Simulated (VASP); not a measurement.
Consider the following.

```
SnO
1.0
    2.69662    -2.69676     0.00000
    2.69662     2.69676     0.00000
    0.00000     0.00000     9.85228
Sn O
4 4
Direct
  0.74530   0.25470   0.86688
  0.25470   0.74530   0.13312
  0.75470   0.24530   0.36688
  0.24530   0.75470   0.63312
  0.25479   0.24521   0.25000
  0.74521   0.75479   0.75000
  0.24521   0.25479   0.75000
  0.75479   0.74521   0.25000
```

Computed with r2SCAN meta-GGA, VASP's PBE PAW potentials (set 64) (plane waves; VASP 6.6.1). Numerical set-up: 520 eV cut-off, 7×7×3 Γ-centred mesh, tetrahedra with Blöchl corrections, potentials Sn_d O.

Unless said otherwise, spin-orbit coupling is left out, though it shifts the bands of the heavy elements here.

Problem. Tabulate the total density of states (states/eV per cell) against energy (eV; zero at the valence-band maximum or, without a gap, the Fermi level).

Solution. 
(E (eV), DOS (states/eV)): (-9.92, 0.00); (-9.70, 0.00); (-9.59, 0.00); (-9.36, 0.38); (-9.25, 1.78); (-9.03, 4.27); (-8.92, 5.94); (-8.69, 3.83); (-8.58, 4.65); (-8.36, 4.83); (-8.14, 2.60); (-8.03, 1.71); (-7.80, 1.66); (-7.69, 2.07); (-7.47, 2.29); (-7.36, 1.72); (-7.13, 1.88); (-7.02, 2.25); (-6.80, 3.15); (-6.58, 3.54); (-6.46, 5.78); (-6.24, 5.84); (-6.13, 5.37); (-5.91, 4.45); (-5.80, 4.36); (-5.57, 5.28); (-5.46, 7.96); (-5.24, 2.55); (-5.02, 1.84); (-4.90, 2.49); (-4.68, 5.42); (-4.57, 4.90); (-4.35, 4.26); (-4.24, 4.88); (-4.01, 4.98); (-3.90, 4.04); (-3.68, 4.70); (-3.46, 5.47); (-3.34, 5.44); (-3.12, 5.80); (-3.01, 4.40); (-2.79, 2.73); (-2.67, 2.88); (-2.45, 4.39); (-2.23, 2.15); (-2.12, 3.78); (-1.89, 4.14); (-1.78, 2.55); (-1.56, 1.94); (-1.45, 1.73); (-1.23, 1.84); (-1.11, 1.11); (-0.89, 0.80); (-0.67, 0.68); (-0.56, 0.62); (-0.33, 1.00); (-0.22, 0.54); (0.00, 0.02); (0.11, 0.00); (0.34, 0.00); (0.45, 0.00); (0.67, 0.12); (0.89, 0.41); (1.00, 0.42); (1.23, 0.50); (1.34, 0.56); (1.56, 0.73); (1.67, 1.28); (1.90, 3.31); (2.01, 4.45); (2.23, 3.27); (2.45, 3.74); (2.56, 3.92); (2.79, 4.58); (2.90, 3.84); (3.12, 3.44); (3.23, 5.65); (3.46, 3.79); (3.57, 3.26); (3.79, 2.53)
The mesh has no point at Y (-0.5, 0.5, 0), where the conduction-band minimum lies, so the table's conduction states set in too high: with the band path included, the gap is 0.34 eV (indirect, Γ to Y).
Within 2 eV below the valence-band maximum the largest weight inside VASP's projection spheres is O p, then Sn s.

The structure comes from a computed database's SnO entry (Cmce); how it stands against other phases isn't given here. It was relaxed first, which changed the volume by -6 %.
